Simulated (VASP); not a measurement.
Calculation: PBE GGA, VASP's PBE PAW potentials (set 64) (plane waves; VASP 6.6.1).

A VASP calculation is set up with these files.

File KPOINTS:
```
Automatic mesh
0
Gamma
7 7 4
0 0 0
```

POSCAR:
```
Tm
1
    1.7700000000    -3.0657300000     0.0000000000
    1.7700000000     3.0657300000     0.0000000000
    0.0000000000     0.0000000000     5.5500000000
Tm
2
Direct
  0.3333330000   0.6666670000   0.2500000000
  0.6666670000   0.3333330000   0.7500000000
```

### INCAR
```
SYSTEM = Tm
PREC = Accurate
ENCUT = 300
EDIFF = 1E-6
NELM = 100
ALGO = Normal
LREAL = .FALSE.
LASPH = .TRUE.
ISMEAR = 0
SIGMA = 0.05
GGA = PE
LMAXMIX = 6
LWAVE = .FALSE.
LCHARG = .FALSE.
ISIF = 2
ISPIN = 2
MAGMOM = 2.0 2.0
LORBIT = 11
```

POTCAR, in this order: Tm (PBE.64 set). Program: vasp_std.

Question: What does the run give for the energy per atom (σ→0), cell moment, band gap (on the k-mesh)?

Answer: 
```yaml
energy per atom (σ→0): -3.943 eV/atom
cell_moment: 2.20 μB
band gap (on the k-mesh): none (metal, semimetal or under 0.01 eV)
```

### OSZICAR
```
...
DAV:  21    -0.789397633927E+01   -0.39044E-04   -0.35897E-04  4642   0.262E-01    0.145E-01
DAV:  22    -0.789389520421E+01    0.81135E-04   -0.11168E-04  4456   0.172E-01    0.117E-01
DAV:  23    -0.789389443824E+01    0.76597E-06   -0.11712E-04  4471   0.158E-01    0.952E-02
DAV:  24    -0.789391919342E+01   -0.24755E-04   -0.68192E-05  4939   0.117E-01    0.331E-02
DAV:  25    -0.789393673659E+01   -0.17543E-04   -0.32604E-05  4650   0.758E-02    0.219E-02
DAV:  26    -0.789394079985E+01   -0.40633E-05   -0.67355E-06  3158   0.345E-02    0.242E-02
DAV:  27    -0.789394055215E+01    0.24770E-06   -0.19050E-06  1956   0.125E-02
   1 F= -.78939406E+01 E0= -.78865255E+01  d E =-.148301E-01  mag=     2.2025
```

The structure is a typed Tm crystal (P6_3/mmc). The cell was not relaxed at this level. Only a ferromagnetic start was run, without spin–orbit coupling. The 4f electrons are in the valence, and plain PBE without a U puts their bands at the Fermi level, whereas in real Tm they are localized. The moment and energy belong to this PBE state and don't describe the 4f shell of real Tm.
